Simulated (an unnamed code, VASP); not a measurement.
# Cross-check of GaGeTe6 (amorphous GaGeTe6) between VASP and the unnamed code, part 2 of 2

Aim: how closely do two programs agree when they are given the same cell, functional and k mesh? Of the first pair: The structure shown is the start of the unnamed-code relaxation below; VASP solves that cell, so the two are compared at the walk's first step.

VASP 6.6.1 and the unnamed code.

So far: Set-up; the unnamed code: relaxation, LDA; VASP: single point, LDA, start cell, pair 1.

**4. Comparison**

Known differences besides the potentials themselves: the data sets hold 1476 valence electrons in the unnamed code (on its default PAW (the set named soft_2) files) and 756 in VASP; the cutoff is 420 eV in the unnamed code and 410 eV in VASP (PREC = Accurate, projectors in real space); VASP's log shows a relativistic correction to its local exchange, the unnamed code's none. Total energies have different zeros and are not compared.

Forces on 9 of the 96 atoms, those with the largest forces and the largest differences (eV/Å; atoms numbered as in POSCAR):

| atom | unnamed code x, y, z | VASP x, y, z |
| --- | --- | --- |
| Ga11 | 0.814, 0.007, 0.279 | 0.820, 0.004, 0.288 |
| Ge20 | 0.911, -0.222, -0.311 | 0.910, -0.223, -0.328 |
| Te40 | 0.345, -0.129, -0.016 | 0.366, -0.140, -0.043 |
| Te46 | 0.348, 0.246, -0.247 | 0.335, 0.274, -0.264 |
| Te65 | 0.442, 0.626, -0.406 | 0.442, 0.604, -0.407 |
| Te66 | -0.892, -0.033, 0.111 | -0.913, -0.053, 0.094 |
| Te75 | -0.332, 0.102, 0.800 | -0.328, 0.101, 0.792 |
| Te91 | 0.487, 0.186, -0.917 | 0.485, 0.184, -0.907 |
| Te93 | -0.162, -0.756, 0.538 | -0.152, -0.761, 0.549 |

The forces differ by 12 meV/Å r.m.s., which is 3.8 % of the r.m.s. force of 0.314 eV/Å (both taken over all components). VASP's last cycles still show a density residual of 9e-03, so its state may not be settled.

**5. The unnamed code: relaxation, LDA**

This run makes the geometry at which the two programs are then compared. The cell compared in this pair holds 2942.04 Å³, against 3259.88 Å³ for the pair before.

The structure compared here is the end of the unnamed-code relaxation.

This is the run of step 2 again, met here at its other cell.

**6. VASP: single point, LDA, relaxed cell, pair 2**

The same cell, functional (in two slightly different forms), mesh and smearing now go to VASP, with its own data sets.

File INCAR:

```
SYSTEM = GaGeTe6
PREC = Accurate
ENCUT = 500
EDIFF = 1E-06
NELM = 120
ISMEAR = 0
SIGMA = 0.05
LREAL = Auto
ALGO = Normal
GGA = PW92
NBANDS = 448
LORBIT = 11
LWAVE = .FALSE.
LCHARG = .FALSE.
ISIF = 2
LASPH = .TRUE.
GGA_COMPAT = .FALSE.
EFERMI = MIDGAP
NCORE = 2
```

File POSCAR:

```
GaGeTe6
1.0
   14.0666810000     -0.0113510000     -0.0862460000
   -0.0113510000     14.8553950000     -0.1614130000
   -0.0862460000     -0.1614130000     14.0813400000
Ga Ge Te
12 12 72
Direct
    0.3339000000      0.2368300000      0.7818700000
    0.9686300000      0.3278700000      0.1610900000
    0.7357800000      0.2036300000      0.3707200000
    0.3053000000      0.8766200000      0.5705900000
    0.3736000000      0.3099800000      0.9872200000
    0.0673900000      0.8211700000      0.8769100000
    0.8014400000      0.7309500000      0.1241400000
    0.4639400000      0.2101000000      0.3659900000
    0.5556600000      0.9873900000      0.3436000000
    0.1661800000      0.2510400000      0.0783500000
    0.9340100000      0.3773600000      0.6625100000
    0.7566900000      0.9008000000      0.5662100000
    0.7953700000      0.7683300000      0.3937900000
    0.2785200000      0.9394800000      0.9689500000
    0.1287400000      0.4554700000      0.5405100000
    0.0558500000      0.3970200000      0.9196900000
    0.8138400000      0.9429600000      0.3725000000
    0.2125900000      0.4145000000      0.1271500000
    0.5376100000      0.9048800000      0.6379800000
    0.7920600000      0.8901900000      0.8213700000
    0.8830300000      0.8551600000      0.0402100000
    0.2906700000      0.6677100000      0.3825000000
    0.6006300000      0.5991000000      0.2081100000
    0.1136300000      0.9918200000      0.0712500000
    0.2687500000      0.7510400000      0.9857400000
    0.9435900000      0.3925700000      0.4727600000
    0.5128700000      0.1137800000      0.0783300000
    0.6015400000      0.8539800000      0.4603800000
    0.7485200000      0.5310300000      0.3216500000
    0.5997400000      0.1252300000      0.4636600000
[... 60 atom lines left out ...]
    0.4019700000      0.3289300000      0.1706600000
    0.5529000000      0.3693500000      0.3449600000
    0.4120400000      0.4734500000      0.4512500000
    0.3341200000      0.2660100000      0.4849400000
    0.0501800000      0.2641400000      0.3216900000
    0.1259400000      0.8993300000      0.6061000000
```

File KPOINTS:

```
Automatic mesh
0
Gamma
1 1 1
0 0 0
```

Potentials, in the order of the species: Ga_d, Ge_d and Te (LDA family, release 64).

Run with:

```bash
> mpirun -np 8 vasp_gam
```

Numbers of over 12 decimals in the logs are rounded to 6 here.

Output:

```text
[banner, memory and clock lines left out]
running    8 mpi-ranks, on    1 nodes
[...]
[... a notice as in an earlier step ...]

 LDA part: xc-table for (Slater(with rela. corr.)+PW92), standard interpolation
 POSCAR, INCAR and KPOINTS ok, starting setup
[...]
entering main loop
       N       E                     dE             d eps       ncg     rms          rms(c)
DAV:   1     0.135719599420E+05    0.13572E+05   -0.26488E+05   928   0.234E+03
DAV:   2     0.368143414569E+04   -0.98905E+04   -0.95606E+04   896   0.682E+02
DAV:   3     0.194900216118E+03   -0.34865E+04   -0.33333E+04  1248   0.248E+02
DAV:   4    -0.326754297414E+03   -0.52165E+03   -0.49191E+03  1144   0.982E+01
[...]
DAV:  15    -0.374729549414E+03    0.73042E-05   -0.50373E-05  1136   0.191E-02    0.677E-02
DAV:  16    -0.374729544288E+03    0.51264E-05   -0.43245E-05  1000   0.194E-02    0.372E-02
DAV:  17    -0.374729544080E+03    0.20783E-06   -0.72271E-06  1040   0.557E-03
   1 F= -.37472954E+03 E0= -.37472952E+03  d E =-.532065E-04
```

OUTCAR, selected parts (step 6):

```text
  FREE ENERGIE OF THE ION-ELECTRON SYSTEM (eV)
  ---------------------------------------------------
  free  energy   TOTEN  =      -374.7295440798 eV

  energy  without entropy=     -374.7294908733  energy(sigma->0) =     -374.72951748
```

The run ends at a pressure of 0.10 GPa, with forces up to 0.071 eV/Å.

**7. Differences**

What differs besides the data sets and the points named for the pairs above, as far as they apply: the data sets hold 1476 valence electrons in the unnamed code (on its default PAW (the set named soft_2) files) and 756 in VASP; the cutoff is 420 eV in the unnamed code and 500 eV in VASP (PREC = Accurate, projectors in real space). Total energies have different zeros and are not compared.

The two programs side by side:

| quantity | unnamed code | VASP | difference |
| --- | --- | --- | --- |
| pressure (GPa) | 0.00 | 0.10 | -0.10 |
| gap on the k mesh (eV) | 0.266 | 0.265 | +0.001 |

The largest component of a force difference here is 38 meV/Å. A gap on the mesh is an upper bound, since the band edges may lie between its points.

**8. Results**

```json
{
  "r.m.s. force difference (single point, LDA, start cell, pair 1)": "3.8 % of the r.m.s. force",
  "r.m.s. force difference (single point, LDA, relaxed cell, pair 2)": "14 meV/Å"
}
```

The r.m.s. force difference is 3.8 % of the r.m.s. force (single point, LDA, start cell, pair 1), beyond the 3 % picked in this series as the mark of a large difference. The data sets hold unlike numbers of valence electrons (1476 in the unnamed code and 756 in VASP), so part of the differences may come from the potentials. What causes the difference of the single point, LDA, relaxed cell, pair 2 pair stays open here. How closely two codes agree says nothing of how well the functional describes the real material.

[Lines on the potential files, build, host, timing and source positions are cut from VASP's logs without a mark.]

[Logs are printed without paths, hosts, clocks, repeated set-up lines and the standing remarks that a program may print on its own settings, such as how far it seeks lower states.]

[Hosts, paths, dates, database ids (printed as entryN), source tags and the programs' standing remarks are cut or masked in the printed files.]

[VASP runs that did not converge can be left out without a line of their own.]
